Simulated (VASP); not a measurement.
# Band-edge properties of PtSe2, part 2 of 3

Wanted: where the band edges of PtSe2 lie, how heavy the carriers are and how strain moves the gap. The cell is generated by rule, not measured, and may not be a known phase.

VASP 6.6.1, plane waves and PAW; the level of theory is named at each step.

So far. Step 3 (Bands on a dense mesh): At -10.0 GPa the cell is away from the equilibrium volume of this level: left free, it would shrink.

The structure was built from a prototype and need not be the compound's stable phase.

### 4. Bands with spin-orbit coupling

This step: PBE, spin-orbit coupling; plane waves and PAW (Pt, Se); invented cell (VASP 6.6.1).

Spin-orbit coupling can split and shift the band edges, more so for heavy elements, so the bands are solved again with spinors.

INCAR reads:

```
SYSTEM = PtSe2
PREC = Accurate
ENCUT = 400
EDIFF = 1E-06
NELM = 100
ISMEAR = 0
SIGMA = 0.02
LREAL = .FALSE.
ALGO = Normal
GGA = PE
LNONCOLLINEAR = .TRUE.
MAGMOM = 0 0 0 0 0 0 0 0 0
NBANDS = 34
GGA_COMPAT = .FALSE.
LASPH = .TRUE.
LSORBIT = .TRUE.
LMAXMIX = 4
LORBIT = 11
LWAVE = .FALSE.
LCHARG = .FALSE.
KPAR = 4
ISIF = 2
```

POSCAR reads:

```
PtSe2
1.0
    0.0000000000      3.2784300000      3.2784300000
    3.2784300000      0.0000000000      3.2784300000
    3.2784300000      3.2784300000      0.0000000000
Pt Se
1 2
Direct
    0.0000000000      0.0000000000      0.0000000000
    0.2500000000      0.2500000000      0.2500000000
    0.7500000000      0.7500000000      0.7500000000
```

KPOINTS reads:

```
Automatic mesh
0
Gamma
8 8 8
0 0 0
```

KPOINTS_OPT reads:

```
Line mode
16
Line-mode
Reciprocal
  0.00000000   0.00000000   0.00000000 GAMMA
  0.50000000   0.00000000   0.50000000 X

  0.50000000   0.00000000   0.50000000 X
  0.50000000   0.25000000   0.75000000 W

  0.50000000   0.25000000   0.75000000 W
  0.37500000   0.37500000   0.75000000 K

  0.37500000   0.37500000   0.75000000 K
  0.00000000   0.00000000   0.00000000 GAMMA

  0.00000000   0.00000000   0.00000000 GAMMA
  0.50000000   0.50000000   0.50000000 L

  0.50000000   0.50000000   0.50000000 L
  0.62500000   0.25000000   0.62500000 U

  0.62500000   0.25000000   0.62500000 U
  0.50000000   0.25000000   0.75000000 W

  0.50000000   0.25000000   0.75000000 W
  0.50000000   0.50000000   0.50000000 L

  0.50000000   0.50000000   0.50000000 L
  0.37500000   0.37500000   0.75000000 K

  0.62500000   0.25000000   0.62500000 U
  0.50000000   0.00000000   0.50000000 X
```

PAW data sets: Pt and Se (PBE family, release 64).

The run is started by

```
$ mpirun -np 4 vasp_ncl
```

Output:

```text
[... set-up lines as in an earlier step ...]
 entering main loop
       N       E                     dE             d eps       ncg     rms          rms(c)
DAV:   1     0.987866953690E+02    0.98787E+02   -0.82100E+03  1980   0.912E+02
DAV:   2    -0.708210925698E+01   -0.10587E+03   -0.99350E+02  2394   0.197E+02
DAV:   3    -0.133480281734E+02   -0.62659E+01   -0.61009E+01  2330   0.459E+01
DAV:   4    -0.134287443068E+02   -0.80716E-01   -0.80257E-01  2322   0.571E+00
DAV:   5    -0.134299577598E+02   -0.12135E-02   -0.12123E-02  2342   0.690E-01    0.961E+00
DAV:   6    -0.134201903463E+02    0.97674E-02   -0.52375E+00  2036   0.182E+01    0.930E+00
DAV:   7    -0.129630702642E+02    0.45712E+00   -0.86460E-01  2032   0.977E+00    0.440E+00
DAV:   8    -0.129740018413E+02   -0.10932E-01   -0.27744E-01  2042   0.343E+00    0.141E+00
DAV:   9    -0.129548015331E+02    0.19200E-01   -0.55993E-02  2104   0.203E+00    0.452E-01
DAV:  10    -0.129545788762E+02    0.22266E-03   -0.31179E-03  2230   0.324E-01    0.300E-01
DAV:  11    -0.129542133524E+02    0.36552E-03   -0.12322E-03  2050   0.179E-01    0.119E-01
DAV:  12    -0.129541312156E+02    0.82137E-04   -0.28406E-04  2214   0.134E-01    0.451E-02
DAV:  13    -0.129541339839E+02   -0.27684E-05   -0.19141E-05  2102   0.340E-02    0.323E-02
DAV:  14    -0.129541341324E+02   -0.14845E-06   -0.28840E-05  2094   0.483E-02    0.571E-03
DAV:  15    -0.129541343832E+02   -0.25080E-06   -0.29447E-06  2214   0.986E-03
   1 F= -.12954134E+02 E0= -.12952978E+02  d E =-.231186E-02  mag=     0.0000     0.0000    -0.0000
 Start KPOINTS_OPT (optional k-point list driver)
k-point batch [1-29\160]
       N       E                     dE             ncg
DAV:   1     0.306505828921E+04   -0.90411E+04     1980
DAV:   2     0.203136575699E+02   -0.30447E+04     2404
DAV:   3    -0.150971066680E+03   -0.17128E+03     2364
DAV:   4    -0.153572721271E+03   -0.26017E+01     2276
DAV:   5    -0.153621667415E+03   -0.48946E-01     2416
DAV:   6    -0.153623092939E+03   -0.14255E-02     2350
DAV:   7    -0.153623142142E+03   -0.49203E-04     2264
DAV:   8    -0.153623144344E+03   -0.22022E-05     1828
DAV:   9    -0.153623144453E+03   -0.10874E-06     1456
[...]
k-point batch [146-160\160]
       N       E                     dE             ncg
DAV:   1     0.916685661909E+04   -0.71631E+04     1028
DAV:   2     0.761609891275E+04   -0.15508E+04     1312
DAV:   3     0.753450122696E+04   -0.81598E+02     1226
DAV:   4     0.753355288768E+04   -0.94834E+00     1238
DAV:   5     0.753353519451E+04   -0.17693E-01     1252
DAV:   6     0.753353463648E+04   -0.55803E-03     1316
DAV:   7     0.753353461826E+04   -0.18220E-04     1156
DAV:   8     0.753353461747E+04   -0.78734E-06      978
```

The job ended after 3 min (4 MPI ranks of AMD EPYC 7R43, shared host; peak memory 1.3 GiB; 12 min of CPU time).

OUTCAR, selected parts (step 4):

```text
The static configuration has the point symmetry O_h .

 Found     29 irreducible k-points:

   k-points           NKPTS =     29   k-points in BZ     NKDIM =     29   number of bands    NBANDS=     34

   NELECT =      22.0000    total number of electrons

 E-fermi :   5.0740

 k-point     1 :       0.0000    0.0000    0.0000
  band No.  band energies     occupation
    ...
     20       4.1779      1.00000
     21       5.0288      0.99930
     22       5.0288      0.99930
     23       5.0288      0.99930
     24       5.0288      0.99930
     25       5.3647      0.00000
     26       5.3647      0.00000
     27       5.9675      0.00000
     28       5.9675      0.00000
     29       8.2701      0.00000
    ...

 k-point     2 :       0.1250    0.0000    0.0000
  band No.  band energies     occupation
    ...
     20       3.9927      1.00000
     21       4.8264      1.00000
     22       4.8264      1.00000
     23       4.9871      1.00000
     24       4.9871      1.00000
     25       5.3021      0.00000
     26       5.3021      0.00000
     27       6.8160      0.00000
     28       6.8160      0.00000
     29       8.6865      0.00000
    ...

  Total       -4.2524594     -4.2524594     -4.2524594      0.0000000     -0.0000000      0.0000000
  in kB      -96.6769672    -96.6769672    -96.6769672      0.0000000     -0.0000000      0.0000000
  external PRESSURE =     -96.6769672 kB  Pullay stress =       0.0000000 kB

 POSITION                                       TOTAL-FORCE (eV/Angst)
 -----------------------------------------------------------------------------------
      0.00000      0.00000      0.00000        -0.000000      0.000000     -0.000000
      1.63922      1.63922      1.63922        -0.000000      0.000000     -0.000000
      4.91765      4.91765      4.91765         0.000000     -0.000000      0.000000
 -----------------------------------------------------------------------------------
    total drift:                                0.000000      0.000000      0.000000

  FREE ENERGIE OF THE ION-ELECTRON SYSTEM (eV)
  ---------------------------------------------------
  free  energy   TOTEN  =       -12.9541343832 eV

  energy  without entropy=      -12.9518225280  energy(sigma->0) =      -12.95297846

 Spin-Orbit-Coupling matrix elements
 Ion:    1  E_soc:     -0.7404180
 Ion:    2  E_soc:     -0.0400191
 Ion:    3  E_soc:     -0.0400191

 total charge
# of ion       s       p       d       tot
------------------------------------------
    1        0.506   0.393   7.984   8.883
    2        1.533   2.044   0.042   3.618
    3        1.533   2.044   0.042   3.618
--------------------------------------------------
tot          3.573   4.480   8.067  16.120

 magnetization (x)
# of ion       s       p       d       tot
------------------------------------------
    1        0.000   0.000  -0.000  -0.000
    2        0.000   0.000   0.000   0.000
    3        0.000   0.000   0.000   0.000
--------------------------------------------------
tot          0.000   0.000  -0.000   0.000

 magnetization (y)
# of ion       s       p       d       tot
------------------------------------------
    1       -0.000  -0.000   0.000  -0.000
    2        0.000   0.000  -0.000  -0.000
    3        0.000   0.000   0.000   0.000
--------------------------------------------------
tot         -0.000  -0.000  -0.000  -0.000

 magnetization (z)
# of ion       s       p       d       tot
------------------------------------------
    1        0.000   0.000   0.000   0.000
    2        0.000   0.000  -0.000   0.000
    3        0.000   0.000  -0.000   0.000
--------------------------------------------------
tot          0.000   0.000  -0.000   0.000

[... 7 parts as in an earlier step ...]

[... 5 further parts left out ...]
```

This step gave:

- SCF cycles: 15
- bands: 34
- irreducible k-points: 29
- free energy (TOTEN): -12.95 eV
- energy at zero smearing: -12.95 eV
- Fermi energy: 5.074 eV
- pressure: -9.668 GPa

The spin moment in the PAW sphere vanishes on all atoms.

On-site spin-orbit energy by atom:

| atom | on-site spin-orbit energy (eV) |
| --- | --- |
| Pt1 | -0.740 |
| Se2 | -0.040 |
| Se3 | -0.040 |

The electronic bands at the labelled points (eV, zero at the Fermi level; # counts the bands kept):

| point | #17 | #18 | #19 | #20 | #21 | #22 | #23 | #24 |
| --- | --- | --- | --- | --- | --- | --- | --- | --- |
| Γ | -0.04 | -0.04 | -0.04 | -0.04 | 0.29 | 0.29 | 0.89 | 0.89 |
| 0.47 of the way | 0.12 | 0.12 | 0.12 | 0.12 | 0.52 | 0.52 | 2.06 | 2.06 |
| X | 0.34 | 0.34 | 0.81 | 0.81 | 1.26 | 1.26 | 1.88 | 1.88 |
| 0.47 of the way | 0.08 | 0.08 | 0.24 | 0.24 | 1.23 | 1.23 | 2.15 | 2.15 |
| W | -1.22 | -1.22 | 0.06 | 0.06 | 1.36 | 1.36 | 2.62 | 2.62 |
| 0.47 of the way | -0.89 | -0.89 | 0.16 | 0.16 | 1.20 | 1.20 | 2.54 | 2.54 |
| K | -0.73 | -0.73 | 0.55 | 0.55 | 0.76 | 0.76 | 2.46 | 2.46 |
| 0.53 of the way | -0.81 | -0.81 | 0.08 | 0.08 | 0.30 | 0.30 | 2.57 | 2.57 |
| Γ | -0.04 | -0.04 | -0.04 | -0.04 | 0.29 | 0.29 | 0.89 | 0.89 |
| 0.53 of the way | -1.01 | -1.01 | -0.09 | -0.09 | 0.29 | 0.29 | 2.77 | 2.77 |
| L | -2.05 | -2.05 | -0.06 | -0.06 | 0.42 | 0.42 | 3.77 | 3.77 |
| 0.53 of the way | -1.39 | -1.39 | 0.17 | 0.17 | 0.47 | 0.47 | 3.08 | 3.08 |
| U | -0.73 | -0.73 | 0.55 | 0.55 | 0.76 | 0.76 | 2.46 | 2.46 |
| 0.53 of the way | -0.89 | -0.89 | 0.16 | 0.16 | 1.20 | 1.20 | 2.54 | 2.54 |
| W | -1.22 | -1.22 | 0.06 | 0.06 | 1.36 | 1.36 | 2.62 | 2.62 |
| 0.53 of the way | -1.40 | -1.40 | 0.12 | 0.12 | 0.54 | 0.54 | 3.09 | 3.09 |
| L | -2.05 | -2.05 | -0.06 | -0.06 | 0.42 | 0.42 | 3.77 | 3.77 |
| 0.47 of the way | -1.48 | -1.48 | 0.11 | 0.11 | 0.45 | 0.45 | 3.19 | 3.19 |
| K | -0.73 | -0.73 | 0.55 | 0.55 | 0.76 | 0.76 | 2.46 | 2.46 |
| jump to U | -0.73 | -0.73 | 0.55 | 0.55 | 0.76 | 0.76 | 2.46 | 2.46 |
| 0.53 of the way | 0.16 | 0.16 | 0.68 | 0.68 | 1.07 | 1.07 | 2.02 | 2.02 |
| X | 0.34 | 0.34 | 0.81 | 0.81 | 1.26 | 1.26 | 1.88 | 1.88 |

Of the projections kept (Pt, Se), the largest for each band there; the rest of the weight can lie on other orbitals:

| point | #17 | #18 | #19 | #20 | #21 | #22 | #23 | #24 |
| --- | --- | --- | --- | --- | --- | --- | --- | --- |
| Γ | Pt 0.66 | Pt 0.66 | Pt 0.66 | Pt 0.66 | Pt 0.71 | Pt 0.71 | Pt 0.72 | Pt 0.72 |
| X | Se 1.00 | Se 1.00 | Se 0.75 | Se 0.75 | Se 0.73 | Se 0.73 | Pt 0.74 | Pt 0.74 |
| W | Pt 0.70 | Pt 0.70 | Se 1.00 | Se 1.00 | Se 0.75 | Se 0.75 | Pt 0.61 | Pt 0.61 |
| K | Se 0.81 | Se 0.81 | Se 0.75 | Se 0.75 | Se 0.71 | Se 0.71 | Pt 0.63 | Pt 0.63 |
| Γ | Pt 0.66 | Pt 0.66 | Pt 0.66 | Pt 0.66 | Pt 0.71 | Pt 0.71 | Pt 0.72 | Pt 0.72 |
| L | Pt 0.92 | Pt 0.92 | Pt 0.56 | Pt 0.56 | Pt 0.64 | Pt 0.64 | Pt 0.50 | Pt 0.50 |

### 5. Orbitals for bands with HSE06

This step: PBE; plane waves and PAW (Pt, Se); invented cell (VASP 6.6.1).

The hybrid starts from PBE orbitals, which saves many expensive cycles.

INCAR reads:

```
SYSTEM = PtSe2
PREC = Accurate
ENCUT = 400
EDIFF = 1E-05
NELM = 100
ISMEAR = 0
SIGMA = 0.02
LREAL = .FALSE.
ALGO = Normal
GGA = PE
NBANDS = 17
LASPH = .TRUE.
LORBIT = 11
LWAVE = .TRUE.
LCHARG = .FALSE.
KPAR = 4
```

POSCAR is that of step 4.

KPOINTS reads:

```
Automatic mesh
0
Gamma
4 4 4
0 0 0
```

The run is started by

```
$ mpirun -np 4 vasp_std
```

Output:

```text
[... set-up lines as in an earlier step ...]
 entering main loop
       N       E                     dE             d eps       ncg     rms          rms(c)
DAV:   1     0.880553035585E+02    0.88055E+02   -0.83134E+03   280   0.890E+02
DAV:   2    -0.914648666027E+01   -0.97202E+02   -0.94664E+02   360   0.185E+02
DAV:   3    -0.130208193353E+02   -0.38743E+01   -0.38344E+01   299   0.386E+01
DAV:   4    -0.130543137049E+02   -0.33494E-01   -0.33477E-01   338   0.400E+00
DAV:   5    -0.130547679281E+02   -0.45422E-03   -0.45421E-03   297   0.428E-01    0.851E+00
DAV:   6    -0.130423754236E+02    0.12393E-01   -0.46766E+00   275   0.168E+01    0.801E+00
DAV:   7    -0.125861776468E+02    0.45620E+00   -0.10414E+00   282   0.889E+00    0.365E+00
DAV:   8    -0.126259370149E+02   -0.39759E-01   -0.32881E-01   277   0.372E+00    0.164E+00
DAV:   9    -0.125751206390E+02    0.50816E-01   -0.99536E-02   292   0.253E+00    0.522E-01
DAV:  10    -0.125754138854E+02   -0.29325E-03   -0.50491E-03   278   0.402E-01    0.470E-01
DAV:  11    -0.125785502933E+02   -0.31364E-02   -0.19994E-02   293   0.108E+00    0.701E-01
DAV:  12    -0.125749946422E+02    0.35557E-02   -0.26823E-03   278   0.415E-01    0.504E-01
DAV:  13    -0.125749730238E+02    0.21618E-04   -0.69161E-05   281   0.491E-02    0.495E-01
DAV:  14    -0.125746347771E+02    0.33825E-03   -0.41769E-05   276   0.405E-02    0.440E-01
DAV:  15    -0.125738670495E+02    0.76773E-03   -0.37964E-03   280   0.469E-01    0.295E-01
DAV:  16    -0.125734625522E+02    0.40450E-03   -0.62801E-04   284   0.200E-01    0.480E-02
DAV:  17    -0.125734840676E+02   -0.21515E-04   -0.32286E-05   224   0.465E-02    0.821E-02
DAV:  18    -0.125734582030E+02    0.25865E-04   -0.45988E-05   241   0.519E-02    0.423E-02
DAV:  19    -0.125734573751E+02    0.82795E-06   -0.39923E-06   142   0.129E-02
   1 F= -.12573457E+02 E0= -.12571647E+02  d E =-.362126E-02
 writing wavefunctions
```

Run time: 11 s. Hardware: 4 MPI ranks; peak memory 0.54 GiB.

OUTCAR, selected parts (step 5):

```text
   k-points           NKPTS =      8   k-points in BZ     NKDIM =      8   number of bands    NBANDS=     17

   NELECT =      22.0000    total number of electrons

 E-fermi :   5.1172

 k-point     1 :       0.0000    0.0000    0.0000
  band No.  band energies     occupation
    ...
      9       3.9780      2.00000
     10       3.9780      2.00000
     11       5.0934      1.90878
     12       5.0934      1.90878
     13       5.0934      1.90878
     14       5.9806      0.00000
     15       8.8157      0.00000
     16       8.8157      0.00000
     17       8.8157      0.00000

  Total       -4.3600343     -4.3600343     -4.3600343      0.0000000     -0.0000000      0.0000000
  in kB      -99.1226130    -99.1226130    -99.1226130      0.0000000     -0.0000000      0.0000000
  external PRESSURE =     -99.1226130 kB  Pullay stress =       0.0000000 kB

 POSITION                                       TOTAL-FORCE (eV/Angst)
 -----------------------------------------------------------------------------------
      0.00000      0.00000      0.00000         0.000000     -0.000000      0.000000
      1.63922      1.63922      1.63922        -0.000000     -0.000000     -0.000000
      4.91765      4.91765      4.91765         0.000000      0.000000      0.000000
 -----------------------------------------------------------------------------------
    total drift:                                0.000000     -0.000000     -0.000000

  FREE ENERGIE OF THE ION-ELECTRON SYSTEM (eV)
  ---------------------------------------------------
  free  energy   TOTEN  =       -12.5734573751 eV

  energy  without entropy=      -12.5698361135  energy(sigma->0) =      -12.57164674

[... 6 parts as in an earlier step ...]

[... 10 further parts left out ...]
```

The k-mesh is coarse for a metal.

This step gave:

```yaml
scf_cycles: 19
bands: 17
irreducible_k_points: 8
free_energy_toten: -12.57 eV
energy_at_zero_smearing: -12.57 eV
fermi_energy: 5.117 eV
pressure: -9.912 GPa
```

The run ends at a pressure of -9.91 GPa.

(Continued in part 3 of 3.)

[Lines on the potential files, build, host, timing and source positions are cut from VASP's logs without a mark.]

[Logs are printed without paths, hosts, clocks, repeated set-up lines and the standing remarks that a program may print on its own settings, such as how far it seeks lower states.]

[Hosts, paths, dates, database ids (printed as entryN), source tags and the programs' standing remarks are cut or masked in the printed files.]

[In band tables of VASP the shares of atoms and orbitals are scaled to a sum of 1 inside the atoms' spheres.]
